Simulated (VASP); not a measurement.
A cell of Mg2Sn (antifluorite) near equilibrium:

```yaml
crystal:
  lattice:
    - [0.00000, 3.40386, 3.40386]
    - [3.40386, 0.00000, 3.40386]
    - [3.40386, 3.40386, 0.00000]
  atoms:
    - { symbol: Mg, position: [0.25000, 0.25000, 0.25000] }
    - { symbol: Mg, position: [0.75000, 0.75000, 0.75000] }
    - { symbol: Sn, position: [0.00000, 0.00000, 0.00000] }
```

All values below come from PBE GGA, VASP's PBE PAW potentials (set 64) (plane waves; VASP).

| run | ΔE (meV/atom) | σxx | σyy | σzz | largest shear component, with its sign (GPa) |
|---|---|---|---|---|---|
| as it is | 0.0 | 0.05 | 0.05 | 0.05 | 0.00 |
| after one change | 1.7 | 0.59 | 1.08 | 1.08 | 0.00 |
Stress is in GPa, positive when the cell is compressed.

Task: What was changed between the two runs?
A. uniaxial strain of -4.0 % along y
B. biaxial strain of +4.0 % in the yz plane
C. biaxial strain of -1.0 % in the yz plane
D. isotropic strain of +1.0 %

Result: C, biaxial strain of -1.0 % in the yz plane

The compound is Mg2Sn in the antifluorite structure.
